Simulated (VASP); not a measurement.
These are PBEsol GGA, VASP's PBE PAW potentials (set 64) (plane waves; VASP) values and carry that method's errors.

A VASP calculation is set up with these files.

POSCAR:
```
CoSi2
1
    0.0000000000     2.5539284703     2.5539284703
    2.5539284703     0.0000000000     2.5539284703
    2.5539284703     2.5539284703     0.0000000000
Co Si
1 2
Direct
  0.0000000000   1.0000000000   0.0000000000
  0.2500000000   0.2500000000   0.2500000000
  0.7500000000   0.7500000000   0.7500000000
```

File KPOINTS:
```
Regular mesh
0
Gamma
10 10 10
```

### INCAR
```
! general
SYSTEM  = CoSi2
PREC    = Accurate
ENCUT   = 500
LREAL   = .FALSE.
LASPH   = .TRUE.

! electronic loop
EDIFF   = 1E-6
NELM    = 100
ALGO    = Normal
LMAXMIX = 4

! smearing
ISMEAR  = 1
SIGMA   = 0.1

! functional
GGA     = PS

! ions
IBRION  = 2
NSW     = 40
ISIF    = 3
EDIFFG  = -0.02
PSTRESS = 300

! output
LWAVE   = .FALSE.
LCHARG  = .FALSE.
```

POTCAR, in this order: Co Si (PBE.64 set). Program: vasp_std.

**Question.** Predict the energy per atom (σ→0), pressure, band gap (on the k-mesh).

**Answer.** 
- energy per atom (σ→0) = -6.877 eV/atom
- band gap (on the k-mesh) = none (metal, semimetal or under 0.01 eV)
- pressure = 29.87 GPa

File OSZICAR:
```
...
DAV:   7    -0.207122038469E+02    0.37022E+01   -0.15303E+01  1448   0.104E+02    0.487E+00
DAV:   8    -0.206583174005E+02    0.53886E-01   -0.74740E-01  1260   0.735E+00    0.166E+00
DAV:   9    -0.206316007118E+02    0.26717E-01   -0.91040E-02  1436   0.673E+00    0.446E-01
DAV:  10    -0.206315037581E+02    0.96954E-04   -0.66354E-03  1440   0.119E+00    0.167E-01
DAV:  11    -0.206313240408E+02    0.17972E-03   -0.85326E-04  1492   0.654E-01    0.450E-02
DAV:  12    -0.206313239584E+02    0.82403E-07   -0.45762E-05  1564   0.947E-02    0.992E-03
DAV:  13    -0.206313245886E+02   -0.63024E-06   -0.97556E-07  1024   0.977E-03
   1 F= -.14393016E+02 E0= -.14393375E+02  d E =-.143930E+02
```

The compound is CoSi2 in the fluorite structure. It was relaxed first under an external pressure of 30 GPa. The run is not spin-polarised, so no magnetic state was tried. The electron count is odd and the run is not spin-polarised, which forces a metal.
